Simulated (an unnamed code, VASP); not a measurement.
# Cross-check of SiC between VASP and the unnamed code

One calculation is typed for both programs; each brings its own data sets. How far apart do they land? The cell is generated by rule, not measured, and may not be a known phase. The cell is taken from a series of runs on this material, whose earlier steps may have relaxed, scaled, displaced or heated it; both programs get it as it stands.

Calculated with the unnamed code; plane waves, with VASP 6.6.1 beside it; PBEsol.

The structure was built from a prototype and need not be the compound's stable phase.

## Step 1: The structure

The structure is hexagonal, space group P6_3/mmc (No. 194). Conventional cell: a = 3.168 Å, b = 3.168 Å, c = 4.686 Å, α = 90.00°, β = 90.00°, γ = 120.00°. Si has 3 C at 1.83 Å nearest. Nearest to C lie 3 Si at 1.83 Å. Farther neighbours are not listed.

## Step 2: unnamed code: zone-centre phonons, PBEsol

The unnamed code runs on its default PAW (the set named soft_2) files.

Second derivatives magnify differences that forces hide, and they need a tight electronic threshold.

Contents of input.yaml:

```yaml
crystal:
  lattice:
    - [3.1677838643, 0.0, 0.0]
    - [-1.5838919322, 2.7433813001, 0.0]
    - [0.0, 0.0, 4.6859849543]
  atoms:
    - { symbol: Si, position: [0.3333333333, 0.6666666667, 0.25] }
    - { symbol: Si, position: [0.6666666667, 0.3333333333, 0.75] }
    - { symbol: C, position: [0.6666666667, 0.3333333333, 0.25] }
    - { symbol: C, position: [0.3333333333, 0.6666666667, 0.75] }
kpoints:
  mp_grid: { grid: [15, 15, 8] }
hamiltonian:
  xc: pbesol
scf:
  occupations: { method: methfessel_paxton, width: 0.15 }
output:
  eigenvalues: true
phonons:
  method: dfpt
```

Launch:

```bash
> dft run input.yaml --threads 4 --pin off --max-ram 7168MiB --backend cpu --events-out ev --progress --plain --runs-dir out
```

Numbers of over 12 decimals in the logs are rounded to 6 here.

The log of the run:

```text
zone centre: on kpoints.mp_grid the ground state, and the responses unless they are solved on pairs of k-points, stand on 320 of the mesh's 1800 k-points, reduced under 4 symmetry operations, with k and −k counted as one. Each operation leaves every solved displacement unchanged or reverses it
Engine: dft, x86_64-unknown-linux-gnu
Pseudopotentials: kind: paw
Pseudopotential: Si, paw, valence charge 4, recommended cutoff 420 eV (normal), Si.paw
Pseudopotential: C, paw, valence charge 4, recommended cutoff 420 eV (normal), C.paw
Functional definition: PBEsol
  exchange = pbesol_x
  correlation = pbesol_c
Crystal: 4 atoms, lattice volume = 40.723 Å³
Basis set: ecut = 420 eV, 795 PW (Γ), exchange–correlation on 48×48×64 points (8 copies of the dense FFT grid, shifted against one another)
Bands: 12, of which v1, the nominal top of the filled ones, is band 8 counted from 1 (7 counted from 0)
Symmetry: 24 space group operations
k-points: 320 of 1800 (irreducible under 4 space group operations, time reversal used)
Non-local potential: Si, projectors of the file, l = 0: 2, l = 1: 2, l = 2: 2
Non-local potential: C, projectors of the file, l = 0: 2, l = 1: 2, l = 2: 1
PAW form: soft (Blöchl's): semilocal exchange-correlation on the pseudo side does not see the compensation charge
PAW frozen core: Si, regenerated for the run's functional, and the local potential with it (the file was generated under x = pbe(κ = 0.804, μ = 0.219515), c = pbe(β = 0.066725))
PAW frozen core: C, regenerated for the run's functional, and the local potential with it (the file was generated under x = pbe(κ = 0.804, μ = 0.219515), c = pbe(β = 0.066725))
PAW one-centre angular grid: Si, 110 points (default); XC on 64 Gauss nodes
PAW one-centre angular grid: C, 110 points (default); XC on 64 Gauss nodes
Initial density: superposition of atomic densities (neutral atoms: chi_scale 0, normalization atom), corrected by the library's trained network
Initial wavefunctions: pseudopotential atomic-orbital guess
Functional: x = pbesol(κ = 0.804, μ = 0.123457), c = pbesol(β = 0.046)
SCF iter   1: F=—  HF=-1735.636604 eV  |F-HF|=—  |Δ(HF+E_count)|=         —  Δρ=3.92e-3  dr2=6.78e-3  ethr=1.77e-3  ⟨swp⟩=5.2  Hψ=24823  notcnv=0
preconditioner: auto → none  [metal: Δε(μ)=0.052 eV  Ē_g=11.513 eV  σ=0.150 eV  W_gap=0.29  n_scr=8 (ndim 8)  ℏωp=23.3 eV  f_vac=0.000  D(μ)=0.20/eV (n_scr^D=0)  sad-step TF]
SCF iter   2: F=—  HF=-1735.635732 eV  |F-HF|=—  |Δ(HF+E_count)|=   8.72e-4  S|Δr|=    0.00e0  Δρ=1.75e-3  dr2=1.34e-3  ethr=4.24e-5  ⟨swp⟩=1.3  Hψ=6983  notcnv=0
SCF iter   3: F=—  HF=-1735.635533 eV  |F-HF|=—  |Δ(HF+E_count)|=   1.99e-4  S|Δr|=    0.00e0  Δρ=4.34e-4  dr2=8.53e-5  ethr=8.35e-6  ⟨swp⟩=2.0  Hψ=6358  notcnv=0
SCF iter   4: F=—  HF=-1735.635522 eV  |F-HF|=—  |Δ(HF+E_count)|=   1.10e-5  S|Δr|=    0.00e0  Δρ=7.01e-5  dr2=9.22e-7  ethr=5.33e-7  ⟨swp⟩=2.3  Hψ=5980  notcnv=0
SCF iter   5: F=—  HF=-1735.635523 eV  |F-HF|=—  |Δ(HF+E_count)|=   1.09e-6  S|Δr|=    0.00e0  Δρ=8.39e-6  dr2=1.95e-8  ethr=5.76e-9  ⟨swp⟩=2.5  Hψ=6130  notcnv=0
SCF iter   6: F=—  HF=-1735.635523 eV  |F-HF|=—  |Δ(HF+E_count)|=   3.67e-9  S|Δr|=    0.00e0  Δρ=2.98e-6  dr2=2.44e-9  ethr=1.22e-10  ⟨swp⟩=2.0  Hψ=5809  notcnv=0
SCF iter   7: F=—  HF=-1735.635523 eV  |F-HF|=—  |Δ(HF+E_count)|=  3.82e-10  S|Δr|=    0.00e0  Δρ=1.62e-7  dr2=1.21e-11  ethr=1.53e-11  ⟨swp⟩=2.9  Hψ=7098  notcnv=0
SCF iter   8: F=-1735.635523 eV  HF=-1735.635523 eV  |F-HF|=4.55e-13  |Δ(HF+E_count)|=  2.05e-12  S|Δr|=    0.00e0  Δρ=2.20e-8  dr2=1.75e-13  ethr=1.00e-12  ⟨swp⟩=5.2  Hψ=15113  notcnv=0
SCF 1 converged in 8 iterations: F = -1735.635523 eV  dr2 = 1.75e-13
  greatest PAW one-centre occupation: 0.649 electrons in one spin orbital (limit 2), on the C atom at site 3 (counted from 0), in its partial waves of l = 0
DFPT response loops at Γ: preconditioner auto → Kerker (q_TF=auto, 2.335 Å⁻¹) (partly filled bands, converged f_vac=0.000); β = 1.00, the filter's whole step (`scf.mixing.beta` (0.50) is not read by the response loops under this deck's `scf.mixing.preconditioner`; to damp them name `kerker` or `kerker_dos`, under which they read `scf.mixing.beta`, and type it under 1.00, their step now; both keys bind the ground state too); Broyden in place of MSR1
SCF converged after 8 iterations
Stability not checked: this state was not tested for a lower state beside it, because cold or Methfessel-Paxton smearing, or corrected tetrahedra, fill the levels in a way that the test cannot read (fill_not_monotonic; see scf.lower_state_search)
Free energy (F): -1735.635523 eV
Harris-Foulkes:  -1735.635523 eV  (|F-HF|=4.55e-13)
Internal energy: -1735.635834 eV  (E = F + TS)
E sigma→0 (E₀):  -1735.635601 eV
Entropy (-TS):   0.000311 eV (0.078 meV/atom)
Fermi energy:    11.720213 eV
--- Per-component energies (eV) ---
  E_band       = 60.879738
  E_kinetic    = 271.678163
  E_local      = -202.956284  (includes V_loc(G=0)·N_el)
  E_nonlocal   = 103.000944
  E_hartree    = 62.999218
  E_xc         = -209.361142
  E_vxc        = -218.489424  (∫ρ·V_xc dr)
  E_paw        = -1188.362712  (= ΣΔE_a)
  E_vpaw       = -18.352131  (= ΣTr[D̂ρ^β])
  E_aug_tail   = 0.000028  (compensation charges beyond the density's cutoff)
  E_ewald      = -572.739373
  E_core_change = 0.105322  (= ΣΔE_core)
  E_smearing   = 0.000311  (= −TS)
  E_closure    = 0.000000  (closes the sum)
  Σ components = -1735.635523   (vs F -1735.635523, Δ=0.00e0)
--- Band table (eV; the first three rows and the last of 320) ---
  k-point 0: bands = [... 4 lower, 7.3276, 9.0085, 9.0085, 12.3537, 12.8073, 15.5120, 15.5120, 16.1630]
  k-point 1: bands = [... 4 lower, 7.3822, 8.9340, 8.9340, 11.7915, 12.9036, 15.5221, 15.5221, 16.5249]
  k-point 2: bands = [... 4 lower, 7.5412, 8.7271, 8.7271, 10.4918, 13.1942, 15.5963, 15.5963, 16.3771]
  k-point 319: bands = [... 4 lower, 5.0457, 5.0457, 9.3260, 9.3260, 14.3210, 14.3210, 16.2045, 16.2045]
--- Phonons (Γ-DFPT): 4 representative perturbations + reference, on 320 of 1800 k-points (Σ response iterations 12) ---
  k mesh reduced under 4 symmetry operations, with k and −k counted as one. Each operation leaves every solved displacement unchanged or reverses it
  ASR residual: 2.456e-5 → 0.000e0 eV/Å²; symmetrization residual: 3.230e-7 eV/Å²
  ASR residual per site (eV/Å²): 2.46e-5 2.46e-5 1.68e-5 1.68e-5
  Γ frequencies (cm⁻¹): -592.93 -88.01 0.00 0.00 0.00 212.39 212.39 586.02 916.03 916.03 925.13 925.13
  non-analytic LO–TO correction: not included (Born effective charges unavailable; polar crystals: no LO–TO splitting at Γ)
```

Elapsed: 5.8 s, on 4 threads of AMD EPYC 9R45 (Zen 5), shared host; peak memory 0.85 GiB.

(Part 1 of 2 ends here.)

[Lines on the potential files, build, host, timing and source positions are cut from VASP's logs without a mark.]

[Logs are printed without paths, hosts, clocks, repeated set-up lines and the standing remarks that a program may print on its own settings, such as how far it seeks lower states.]

[Hosts, paths, dates, database ids (printed as entryN), source tags and the programs' standing remarks are cut or masked in the printed files.]

[VASP runs that did not converge can be left out without a line of their own.]
